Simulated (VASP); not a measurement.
Consider the following.

```
H
1.0
    0.00000     2.54050     2.54050
    2.54050     0.00000     2.54050
    2.54050     2.54050     0.00000
H
1
Direct
  0.00000   0.00000   0.00000
```

Computed with PBE GGA, VASP's PBE PAW potentials (set 64) (plane waves; VASP). Run with 400 eV cut-off, 8×8×8 Γ-centred mesh, Gaussian smearing of 0.050 eV, potentials H.

Energy and stress use the plane-wave basis of the starting cell. The cell is a hypothetical lattice of single H atoms, not of H₂ molecules, and is run without spin polarisation.

### Question
The ions, cell shape and volume are relaxed. What does this cell relax into?

### Answer

```
H
1.0
    0.00000     1.14096     1.14096
    1.14096     0.00000     1.14096
    1.14096     1.14096     0.00000
H
1
Cartesian
  0.00000   0.00000   0.00000
```
Space group Fm-3m (225), at a tolerance of 0.03 Å.

### Question
How do energy and volume change from the first to the last step?

### Answer
The energy (σ→0) changes by -1804.9 meV/atom and the volume by -90.9 %, in 13 ionic steps.

| step | E(σ→0) (eV) | max force (eV/Å) | pressure (GPa) | volume (Å³) |
|---|---|---|---|---|
| 1 | -0.3441 | 0.000 | -2.60 | 32.79 |
| 2 | -0.3871 | 0.000 | -2.99 | 30.33 |
| 3 | -0.5417 | 0.000 | -4.62 | 23.69 |
| 4 | -1.0034 | 0.000 | -11.12 | 13.47 |
| 5 | -2.1396 | 0.000 | 11.98 | 2.70 |
| 6 | -2.0881 | 0.000 | -18.31 | 3.86 |
| 7 | -2.1486 | 0.000 | -2.22 | 3.04 |
| 8 | -2.1487 | 0.000 | -1.98 | 3.03 |
| 9 | -2.1489 | 0.000 | -1.24 | 3.01 |
| 10 | -2.1489 | 0.000 | -1.16 | 3.01 |
| 11 | -2.1490 | 0.000 | -0.98 | 3.00 |
| 12 | -2.1490 | 0.000 | -0.61 | 2.99 |
| 13 | -2.1490 | 0.000 | 0.13 | 2.97 |

The starting cell comes from an H entry (Fm-3m) of the Crystallography Open Database, but with one atom per lattice point it isn't real solid hydrogen, which consists of H₂ molecules. The relaxed cell is a hypothetical close-packed atomic hydrogen, not the ground state. Without spin polarisation, the widely spaced atoms of the first steps lie too high in energy, so the energy gain is overestimated. Symmetry was kept, so distortions that lower it aren't found. The k-mesh is coarse (spacing up to 0.60 per Å, 2π included), so the numbers may not be converged in it.
